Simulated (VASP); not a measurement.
Given:

```xyz
8
Lattice="2.8257 0.0000 0.0000 -1.4128 2.4471 0.0000 0.0000 0.0000 12.6039" Properties=species:S:1:pos:R:3 pbc="T T T"
Al     1.4128     0.8157     3.1510
Al     0.0000     1.6314     9.4529
Cr     0.0000     1.6314     5.2299
Cr     1.4128     0.8157     7.3740
Cr     1.4128     0.8157    11.5318
Cr     0.0000     1.6314     1.0721
C      0.0000     0.0000     6.3019
C      0.0000     0.0000     0.0000
```

These are PBE GGA, VASP's PBE PAW potentials (set 64) (plane waves; VASP 6.6.1) values and carry that method's errors. Numerical set-up: 280 eV cut-off, 4×4×4 Γ-centred mesh, Fermi-Dirac smearing of 0.14 eV, potentials Al Cr_pv C.

At this cut-off the stress carries a Pulay error, which pulls relaxed volumes low.

Task: The ions, cell shape and volume are relaxed. What does this cell relax into?

Result: 
```xyz
8
Lattice="2.8181 0.0000 0.0000 -1.4090 2.4405 0.0000 0.0000 0.0000 12.5486" Properties=species:S:1:pos:R:3 pbc="T T T"
Al     1.4090     0.8135     3.1372
Al     0.0000     1.6270     9.4115
Cr     0.0000     1.6270     5.2186
Cr     1.4090     0.8135     7.3300
Cr     1.4090     0.8135    11.4930
Cr     0.0000     1.6270     1.0557
C      1.4090     2.4405     6.2743
C      1.4090     2.4405     0.0000
```
Space group P6_3/mmc (194), at a tolerance of 0.03 Å.

Task: How do energy and volume change from the first to the last step?

Result: The energy (σ→0) changes by -3.6 meV/atom and the volume by -1.0 %, in 5 ionic steps.

```csv
step,E(σ→0) (eV),max force (eV/Å),pressure (GPa),volume (Å³)
1,-65.4344,0.421,-3.70,87.15
2,-65.4001,0.593,9.01,84.02
3,-65.4599,0.107,0.36,86.08
4,-65.4600,0.100,0.49,86.06
5,-65.4629,0.008,0.04,86.31
```

The structure comes from a computed database's AlCr2C entry; how it stands against other phases isn't given here. This run relaxes it. Symmetry was kept, so distortions that lower it aren't found. The k-mesh is coarse (spacing up to 0.64 per Å, 2π included), so the numbers may not be converged in it. The run is one of a series of settings (EDIFFG = -0.01, ENCUT = 280, IBRION = 2, ISIF = 3, ISMEAR = -1, NSW = 50, SIGMA = 0.136, KPOINTS 4×4×4 Γ-centred mesh against the base run), some of them coarse on purpose. The run is not spin-polarised, so no magnetic state was tried. VASP warned that the highest band is occupied, so more bands are needed.
